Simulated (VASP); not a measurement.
Here is the system:

```
NaNbO3
1.0
    5.47308     0.00000     0.00000
    0.00000     5.47308     0.00000
    0.00000     0.00000     3.95972
Na Nb O
2 2 6
Direct
  0.00000   0.50000   0.50000
  0.50000   0.00000   0.50000
  0.50000   0.50000   0.00000
  0.00000   0.00000   0.00000
  0.80414   0.69586   0.00000
  0.19586   0.30414   0.00000
  0.30414   0.80414   0.00000
  0.69586   0.19586   0.00000
  0.00000   0.00000   0.50000
  0.50000   0.50000   0.50000
```

These are r2SCAN meta-GGA, VASP's PBE PAW potentials (set 64) (plane waves; VASP) values and carry that method's errors. Settings: 520 eV cut-off, 5×5×7 Γ-centred mesh, Gaussian smearing of 0.010 eV, potentials Na_pv Nb_sv O.

Task: Estimate the energy per atom (σ→0).

Result: 
| Item | Value |
|---|---|
| energy per atom (σ→0) | -12.023 eV/atom |

The absolute energy has meaning only against runs of the same code, potentials and settings.

The structure comes from a computed database's NaNbO3 entry (P4/mbm); how it stands against other phases isn't given here. It was relaxed first.
